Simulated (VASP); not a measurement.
# VSe (F-43m) in VASP: further runs, part 2 of 2

VASP 6.6.1. The steps go on from the part before.

### 4 Single point, LDA+U, collinear spin, ferromagnetic start

The input, INCAR:

```
SYSTEM = VSe
ALGO = Normal
EDIFF = 1E-6
ENCUT = 520
ISIF = 2
ISMEAR = 0
ISPIN = 2
LASPH = .True.
LCHARG = .False.
LDAU = .True.
LDAUJ = 0 0
LDAUL = 2 -1
LDAUPRINT = 1
LDAUTYPE = 2
LDAUU = 7 0
LMAXMIX = 4
LORBIT = 11
LREAL = .False.
LWAVE = .False.
MAGMOM = 2 0
NELM = 120
NUPDOWN = 0
PREC = Accurate
SIGMA = 0.05
```

The input, KPOINTS:

```
k-points
0
Gamma
  5 5 5
  0 0 0
```

The input, POSCAR:

```
VSe
1.0
    0.0000000000      3.0265211600      3.0265211600
    3.0265211600      0.0000000000      3.0265211600
    3.0265211600      3.0265211600      0.0000000000
V Se
1 1
Direct
    0.0000000000      0.0000000000      0.0000000000
    0.2500000000      0.2500000000      0.2500000000
```

Started as:

```console
$ cat potpaw_LDA.64/V_sv/POTCAR potpaw_LDA.64/Se/POTCAR > POTCAR
$ mpirun -np 1 vasp_std > vasp.out
```

Wall time 17 s (1 thread of Intel Xeon Platinum 8375C at 2.90GHz (Ice Lake), shared host); peak memory 0.16 GiB.

Results (log left out):

- Free energy: -7.3817 eV
- Pressure: -6.9 GPa
- Net moment: 0.00 μB per cell
- Site moments: V +0.06; Se +0.05 μB
- Valence electrons inside the program's atomic spheres: V 11.25; Se 3.88

Eigenvalues of the final occupation matrices:
| site | spin | trace | eigenvalues |
| --- | --- | --- | --- |
| site 1 d | 1 | 1.52 | 0.05 0.05 0.05 0.69 0.69 |
| site 1 d | 2 | 1.46 | 0.02 0.02 0.47 0.47 0.47 |

Caveat: the moment is held away from its start; the total moment is fixed, so each spin has its own Fermi level. The state reached can hang on the start; a lower one may exist.

### 5 Single point, LDA+U, collinear spin, ferromagnetic start

The input, INCAR:

```
SYSTEM = VSe
  PREC = Accurate
  ENCUT = 520
  EDIFF = 1E-6
  ISMEAR = 0
  SIGMA = 0.05
  LREAL = .FALSE.
  LASPH = .TRUE.
  NELM = 100
  ALGO = Fast
  ISIF = 2
  LWAVE = .FALSE.
  LCHARG = .FALSE.
  ISPIN = 2
  MAGMOM = 2 0
  LORBIT = 11
  LMAXMIX = 4
  LDAU = .TRUE.
  LDAUTYPE = 2
  LDAUL = 2 -1
  LDAUU = 4 0
  LDAUJ = 0 0
  LDAUPRINT = 1
  GGA = CA
  NBANDS = 20
```

The input, KPOINTS:

```
Automatic mesh
0
G
  5 5 5
  0 0 0
```

POSCAR is that of step 4.

Potentials or basis: VASP PAW LDA potentials, release 64 (V_sv, Se).

Started as:

```console
$ cat potpaw_LDA.64/V_sv/POTCAR potpaw_LDA.64/Se/POTCAR > POTCAR
$ mpirun -np 1 vasp_std > vasp.out
```

OUTCAR:

```text
SYSTEM = VSe
   PREC = Accurate
   ENCUT = 520
   EDIFF = 1E-6
   ISMEAR = 0
   LREAL = .FALSE.
   LASPH = .TRUE.
   NELM = 100
   ISIF = 2
   ISPIN = 2
   LORBIT = 11
   GGA = CA

 ion  position               nearest neighbor table
   1  0.000  0.000  0.000-   2 2.62   2 2.62   2 2.62   2 2.62
   2  0.250  0.250  0.250-   1 2.62   1 2.62   1 2.62   1 2.62

  LATTYP: Found a face centered cubic cell.
 ALAT       =     6.0530423200

  Lattice vectors:

 A1 = (   0.0000000000,   3.0265211600,   3.0265211600)
 A2 = (   3.0265211600,   0.0000000000,   3.0265211600)
 A3 = (   3.0265211600,   3.0265211600,   0.0000000000)

Analysis of symmetry for initial positions (statically):
=====================================================================
 Subroutine PRICEL returns:
 Original cell was already a primitive cell.

 Routine SETGRP: Setting up the symmetry group for a
 face centered cubic supercell.

[... 450 lines left out ...]
      3     -33.1123      1.00000
      4     -33.1123      1.00000
      5     -10.1565      1.00000
      6       0.7339      1.00000
[... 219 lines left out ...]
     19      15.1277      0.00000
     20      16.4184      0.00000

------------------------ aborting loop because EDIFF is reached ----------------------------------------

  FORCE on cell =-STRESS in cart. coord.  units (eV):
  Direction    XX          YY          ZZ          XY          YZ          ZX
  --------------------------------------------------------------------------------------
  -------------------------------------------------------------------------------------
  Total       -2.5389556     -2.5389556     -2.5389556      0.0000000      0.0000000     -0.0000000
  in kB      -73.3676393    -73.3676393    -73.3676393      0.0000000      0.0000000     -0.0000000
  external PRESSURE =     -73.3676393 kB  Pullay stress =       0.0000000 kB

 VOLUME and BASIS-vectors are now :
 -----------------------------------------------------------------------------
  energy-cutoff  :      520.00
  volume of cell :       55.44
      direct lattice vectors                 reciprocal lattice vectors
     0.000000000  3.026521160  3.026521160    -0.165206180  0.165206180  0.165206180
     3.026521160  0.000000000  3.026521160     0.165206180 -0.165206180  0.165206180
     3.026521160  3.026521160  0.000000000     0.165206180  0.165206180 -0.165206180

 POSITION                                       TOTAL-FORCE (eV/Angst)
 -----------------------------------------------------------------------------------
      0.00000      0.00000      0.00000        -0.000000      0.000000      0.000000
      1.51326      1.51326      1.51326         0.000000     -0.000000     -0.000000
 -----------------------------------------------------------------------------------
    total drift:                               -0.000000     -0.000000     -0.000000

  FREE ENERGIE OF THE ION-ELECTRON SYSTEM (eV)
  ---------------------------------------------------
  free  energy   TOTEN  =       -11.2821700371 eV

  energy  without entropy=      -11.2779558129  energy(sigma->0) =      -11.28006293

 total charge

# of ion       s       p       d       tot
------------------------------------------
    1        2.197   6.088   3.005  11.290
    2        1.435   2.421   0.028   3.884
--------------------------------------------------
tot          3.631   8.510   3.033  15.174

 magnetization (x)

# of ion       s       p       d       tot
------------------------------------------
    1        0.034   0.015   2.675   2.724
    2       -0.011  -0.146   0.023  -0.134
--------------------------------------------------
tot          0.023  -0.131   2.698   2.590
```

Run time: 22 s. Hardware: 1 thread of Intel Xeon Platinum 8375C at 2.90GHz (Ice Lake), shared host; peak memory 0.17 GiB.

Results:

* Free energy: -11.2822 eV
* Pressure: -7.3 GPa
* Band gap on the k mesh: none (metal or under the smearing width)
* Net moment: 3.00 μB per cell
* Site moments: V +2.72; Se -0.13 μB
* Valence electrons inside the program's atomic spheres: V 11.29; Se 3.88

Levels at points of the mesh, in eV from the Fermi level:
Spin up:
| k point | band 8 | band 9 | band 10 | band 11 | band 12 | band 13 | band 14 | band 15 |
| --- | --- | --- | --- | --- | --- | --- | --- | --- |
| (0.00, 0.00, 0.00) | -3.63 | -2.43 | -2.43 | 0.18 | 1.82 | 1.82 | 1.82 | 5.49 |
Spin down:
```
           k point  band 4  band 5  band 6  band 7  band 8  band 9  band 10  band 11  band 12  band 13
(0.00, 0.00, 0.00)  -36.78  -13.82   -2.93   -2.93   -2.93    0.75     2.62     2.62     4.27     4.27
```

Eigenvalues of the final occupation matrices:
| site | spin | trace | eigenvalues |
| --- | --- | --- | --- |
| site 1 d | 1 | 2.86 | 0.38 0.38 0.38 0.86 0.86 |
| site 1 d | 2 | 0.17 | 0.01 0.01 0.05 0.05 0.05 |

The state reached can hang on the start; a lower one may exist.

### 6 Single point, LDA+U, collinear spin, antiferromagnetic start

The input, INCAR:

```
PREC = Accurate ; ENCUT = 520
EDIFF = 1E-7 ; ISMEAR = 0
SIGMA = 0.05 ; LREAL = False
LASPH = True ; NELM = 100
ALGO = Fast ; ISIF = 2
LWAVE = False ; LCHARG = False
ISPIN = 2 ; MAGMOM = 2 -2 0 0
LORBIT = 11 ; LMAXMIX = 4
LDAU = True ; LDAUTYPE = 2
LDAUL = 2 -1 ; LDAUU = 4 0
LDAUJ = 0 0 ; LDAUPRINT = 1
GGA = CA
```

The input, KPOINTS:

```
Automatic mesh
0
Gamma
  5 5 5
```

The input, POSCAR:

```
VSe
1.0
    3.0265211600      3.0265211600      6.0530423200
    3.0265211600     -3.0265211600      0.0000000000
    3.0265211600      3.0265211600      0.0000000000
V Se
2 2
Direct
    0.0000000000      0.0000000000      0.0000000000
    0.5000000000      0.5000000000      0.0000000000
    0.2500000000      0.0000000000      0.2500000000
    0.7500000000      0.5000000000      0.2500000000
```

Potentials or basis: VASP PAW LDA potentials, release 64 (V_sv, Se).

Started as:

```console
$ cat potpaw_LDA.64/V_sv/POTCAR potpaw_LDA.64/Se/POTCAR > POTCAR
$ mpirun -np 1 vasp_std > vasp.out
```

It took 1.7 min on 1 thread of Intel Xeon Platinum 8375C at 2.90GHz (Ice Lake), shared host; peak memory 0.24 GiB.

The run converged, but a check on its numbers failed (symmetry, net force, bounds or a known fault of this set-up), so they aren't taken as properties of the crystal.

Caveat: the result breaks the symmetry of the cell.

### 7 The runs side by side

```csv
spin,U,fixed moment (μB),further INCAR settings,gap on the mesh (eV),pressure (GPa),moment (μB)
"collinear, zero start",V d U = 7 eV,-,ALGO = Normal; EDIFF = 1e-06,none,-14.6,0.00
"collinear, random start",V d U = 7 eV,-,ALGO = Fast; EDIFF = 1e-07,none,-5.4,3.00
"collinear, ferromagnetic start",V d U = 7 eV,0,ALGO = Normal; EDIFF = 1e-06,-,-6.9,0.00
"collinear, ferromagnetic start",V d U = 4 eV,-,ALGO = Fast; EDIFF = 1e-06; NBANDS = 20,none,-7.3,3.00
```

Alike in all rows: task single point; level LDA+U; potentials or basis VASP PAW LDA potentials, release 64 (V_sv, Se); cell as given; k mesh 5 × 5 × 5; cutoff (eV) 520; smearing gaussian 0.05 eV.

Every run on the cell as given and a fine mesh finds a metal.

Caveats: the moment is held away from its start (some runs); the total moment is fixed, so each spin has its own Fermi level (some runs).

Absolute energies hang on the potentials; compare differences alone.
